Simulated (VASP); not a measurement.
Computed with LDA (Ceperley-Alder, Perdew-Zunger), VASP's LDA PAW potentials (set 64) (plane waves; VASP). For the first row: Settings: 520 eV cut-off, 8×8×8 Γ-centred mesh, Gaussian smearing of 0.050 eV, potentials Be Te.

| system | energy (eV/atom) |
|---|---|
| BeTe (zinc blende) | -4.3633 |
| Be (hcp) | -4.2120 |
| Te (trig) | -3.8041 |

The references are the elements' solids at the same level; no temperature or zero-point terms are added.  Spin-orbit coupling is left out, which shifts such energies by up to tenths of an eV for the heavy elements here.

### Question
What is the formation energy per atom of BeTe?

### Answer
The references average (1×(-4.2120) + 1×(-3.8041))/2 = -4.0080 eV, so the formation energy is -4.3633 − (-4.0080) = -0.355 eV/atom.
